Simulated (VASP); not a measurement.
Here is a VASP 6.6.1 calculation.

The input INCAR:

```
  PREC = Accurate
  ENCUT = 520
  EDIFF = 1E-6
  ISMEAR = -1
  SIGMA = 0.1
  LREAL = F
  LASPH = T
  NELM = 80
  ALGO = Normal
  ISIF = 2
  LWAVE = F
  LCHARG = F
  METAGGA = R2SCAN
  LMIXTAU = T
  NBANDS = 28
```

File KPOINTS:

```
regular mesh
0
Gamma
  10 10 10
```

The input POSCAR:

```
FeCuNi2
1.0
    0.8086460000     -3.0790790000      0.0000000000
    0.0000000000      1.6457220000     -2.7251190000
    5.4578090000      3.0790790000      0.0000000000
Cu Fe Ni
1 1 2
Direct
    0.0000000000      0.0000000000      0.0000000000
    0.5000000000      0.5000000000      0.5000000000
    0.1111000000      0.8889000000      0.3333000000
    0.8889000000      0.1111000000      0.6667000000
```

Potentials or basis: VASP PAW PBE potentials, release 64 (Cu, Fe, Ni).

Run with:

```sh
$ cat potpaw_PBE.64/Cu/POTCAR potpaw_PBE.64/Fe/POTCAR potpaw_PBE.64/Ni/POTCAR > POTCAR
$ mpirun -np 1 vasp_std > vasp.out
```

(1) Estimate the pressure.

(2) Predict the band gap on the k mesh.

## Answers

(1) 30.2 GPa.

(2) none (metal or under the smearing width).

Caveat: the pressure on the cell as given is tens of GPa; the PAW data sets were made with another functional, which shifts forces and pressure a little.

Run time: the r2SCAN single point behind this (4 atoms in its input) took 4.1 min (wall time) on one MPI rank of Intel Xeon 6975P-C (Granite Rapids). The host was shared with other jobs.
